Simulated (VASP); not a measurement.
Level of theory: PBE GGA, VASP's PBE PAW potentials (set 64) (plane waves; VASP 6.6.1).

A VASP calculation is set up with these files.

POSCAR:
```
MgS(100) slab
1
    3.6929481051     0.0000000000     0.0000000000
    0.0000000000     3.6929481051     0.0000000000
    0.0000000000     0.0000000000    25.5104786080
Mg S
4 4
Direct
  0.0000000000   0.5000000000   0.3516973012
  0.5000000000   0.0000000000   0.4455327603
  0.0000000000   0.5000000000   0.5544672397
  0.5000000000   0.0000000000   0.6483026988
  0.0000000000   0.5000000000   0.4502644664
  0.5000000000   0.0000000000   0.3428724772
  0.0000000000   0.5000000000   0.6571275228
  0.5000000000   0.0000000000   0.5497355336
```

**INCAR**
```
# general
SYSTEM  =  MgS(100) slab
PREC    =  Normal
ENCUT   =  400
LREAL   =  .False.
LASPH   =  .True.

# electronic loop
EDIFF   =  1E-6
NELM    =  100
NELMIN  =  4
ALGO    =  Normal

# smearing
ISMEAR  =  0
SIGMA   =  0.05

# functional
GGA     =  PE

# output
LWAVE   =  .False.
LCHARG  =  .False.
LORBIT  =  11
LVHAR   =  .True.

# other
LDIPOL  =  .True.
IDIPOL  =  3
DIPOL   =  0.5 0.5 0.5
```

### KPOINTS
```
Automatic mesh
0
Gamma
6 6 1
0 0 0
```

POTCAR, in this order: Mg S (PBE.64 set). Program: vasp_std. Read from the step before: WAVECAR.

The run wrote:

OSZICAR:
```
       N       E                     dE             d eps       ncg     rms          rms(c)
DAV:   1    -0.333337641137E+02   -0.33334E+02   -0.35667E-05   480   0.332E-02    0.170E-02
DAV:   2    -0.333337624193E+02    0.16944E-05   -0.51117E-06   470   0.143E-02    0.597E-03
DAV:   3    -0.333337619226E+02    0.49664E-06   -0.29311E-06   461   0.940E-03    0.150E-03
DAV:   4    -0.333337619600E+02   -0.37318E-07   -0.66825E-07   290   0.500E-03
   1 F= -.33333762E+02 E0= -.33333762E+02  d E =-.724117E-11
```

File OUTCAR:
```
------------------------ aborting loop because EDIFF is reached ----------------------------------------
  FORCE on cell =-STRESS in cart. coord.  units (eV):
  Direction    XX          YY          ZZ          XY          YZ          ZX
  --------------------------------------------------------------------------------------
  Total       -2.7237125     -2.7237125     -0.1587369      0.0000000      0.0000000      0.0000000
  in kB      -12.5431560    -12.5431560     -0.7310103      0.0000000      0.0000000      0.0000000
  external PRESSURE =      -8.6057741 kB  Pullay stress =       0.0000000 kB
  volume of cell :      347.91
      direct lattice vectors                 reciprocal lattice vectors
     3.692948105  0.000000000  0.000000000     0.270786367  0.000000000  0.000000000
     0.000000000  3.692948105  0.000000000     0.000000000  0.270786367  0.000000000
     0.000000000  0.000000000 25.510478608     0.000000000  0.000000000  0.039199578
 POSITION                                       TOTAL-FORCE (eV/Angst)
 -----------------------------------------------------------------------------------
      0.00000      1.84647      8.97197        -0.000000      0.000000     -0.000530
      1.84647      0.00000     11.36575         0.000000      0.000000      0.008883
      0.00000      1.84647     14.14472        -0.000000     -0.000000     -0.008883
      1.84647      0.00000     16.53851        -0.000000      0.000000      0.000530
      0.00000      1.84647     11.48646        -0.000000      0.000000     -0.011221
      1.84647      0.00000      8.74684        -0.000000     -0.000000      0.018408
      0.00000      1.84647     16.76364         0.000000      0.000000     -0.018408
      1.84647      0.00000     14.02402        -0.000000      0.000000      0.011221
 -----------------------------------------------------------------------------------
    total drift:                                0.000000     -0.000000      0.000000
  FREE ENERGIE OF THE ION-ELECTRON SYSTEM (eV)
  ---------------------------------------------------
  free  energy   TOTEN  =       -33.3337619600 eV

  energy  without entropy=      -33.3337619600  energy(sigma->0) =      -33.33376196

 total charge

# of ion       s       p       d       tot
------------------------------------------
    1        0.138   0.117   0.034   0.289
    2        0.137   0.125   0.038   0.299
    3        0.137   0.125   0.038   0.299
    4        0.138   0.117   0.034   0.289
    5        1.315   2.498   0.000   3.813
    6        1.317   2.453   0.000   3.769
    7        1.317   2.453   0.000   3.769
    8        1.315   2.498   0.000   3.813
--------------------------------------------------
tot          5.813  10.386   0.144  16.342
```
(Selected blocks of OUTCAR.)

File OUTCAR:
```
 val. band max:       -1.8685644413   @ k =   0.0000   0.0000   0.0000

 cond. band min:       1.0292562287   @ k =   0.5000   0.5000   0.0000


 Fermi energy:        -1.6437311019

 k-point     1 :       0.0000    0.0000    0.0000
  band No.  band energies     occupation
      1     -14.1582      2.00000
      2     -13.6108      2.00000
      3     -13.0779      2.00000
      4     -12.7847      2.00000
      5      -5.4992      2.00000
      6      -4.4436      2.00000
      7      -3.2152      2.00000
      8      -3.2152      2.00000
      9      -3.1871      2.00000
     10      -2.7082      2.00000
     11      -2.7082      2.00000
     12      -2.2562      2.00000
     13      -2.2141      2.00000
     14      -2.2141      2.00000
     15      -1.8686      2.00000
     16      -1.8686      2.00000
     17       1.3472      0.00000
     18       1.3921      0.00000
     19       2.0508      0.00000
     20       2.7722      0.00000
     21       2.9357      0.00000

 k-point     2 :       0.1667    0.0000    0.0000
  band No.  band energies     occupation
      1     -13.9938      2.00000
      2     -13.4751      2.00000
      3     -12.9766      2.00000
      4     -12.7380      2.00000
      5      -5.4132      2.00000
      6      -4.8180      2.00000
      7      -4.0053      2.00000
      8      -3.8708      2.00000
      9      -3.1051      2.00000
     10      -3.0912      2.00000
     11      -3.0809      2.00000
     12      -2.6058      2.00000
     13      -2.3597      2.00000
     14      -2.1523      2.00000
     15      -2.0270      2.00000
     16      -1.8692      2.00000
     17       1.9920      0.00000
     18       2.1608      0.00000
     19       2.4174      0.00000
     20       3.1754      0.00000
     21       3.6498      0.00000

 k-point     3 :       0.3333    0.0000    0.0000
  band No.  band energies     occupation
      1     -13.5693      2.00000
      2     -13.1701      2.00000
      3     -12.7738      2.00000
...
```

The cell is a thin slab with vacuum, built from MgS (rock salt): (100) face.
